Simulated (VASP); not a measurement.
Given:

```
AlFeF5
1.0
   -1.77737     3.08604     3.72423
    1.77737    -3.08604     3.72423
    1.77737     3.08604    -3.72423
Al Fe F
1 1 5
Direct
  0.50000   0.50000   0.00000
  0.00000   0.00000   0.00000
  0.79410   0.50000   0.29410
  0.20590   0.50000   0.70590
  0.25957   0.25957   0.00000
  0.74043   0.74043   0.00000
  0.50000   0.00000   0.50000
```

These are PBEsol GGA, VASP's PBE PAW potentials (set 64) (plane waves; VASP 6.6.1) values and carry that method's errors. Numerical set-up: 400 eV cut-off, 4×4×4 Γ-centred mesh, Fermi-Dirac smearing of 0.050 eV, potentials Al Fe F.

At this cut-off the stress carries a Pulay error, which pulls relaxed volumes low. The run has a spin-polarised start. Other spin orders were not tried in this run.

Question: Which forces act on the atoms, in eV/Å?

Answer: 
```tsv
atom	Fx	Fy	Fz
Al1	0.000	0.000	0.000
Fe2	0.000	0.000	0.000
F3	0.000	0.194	0.000
F4	0.000	-0.194	0.000
F5	0.000	0.000	-0.309
F6	0.000	0.000	0.309
F7	0.000	0.000	0.000
```

Question: Give the stress tensor in GPa (positive for a compressed cell).

Answer: 
```
-10.21    0.00    0.00
  0.00  -10.04    0.00
  0.00    0.00  -10.71
```
The pressure is its mean diagonal, -10.32 GPa.

The structure comes from a computed database's AlFeF5 entry (Immm); how it stands against other phases isn't given here. The cell was not relaxed at this level. The k-mesh is coarse (spacing up to 0.51 per Å, 2π included), so the numbers may not be converged in it.
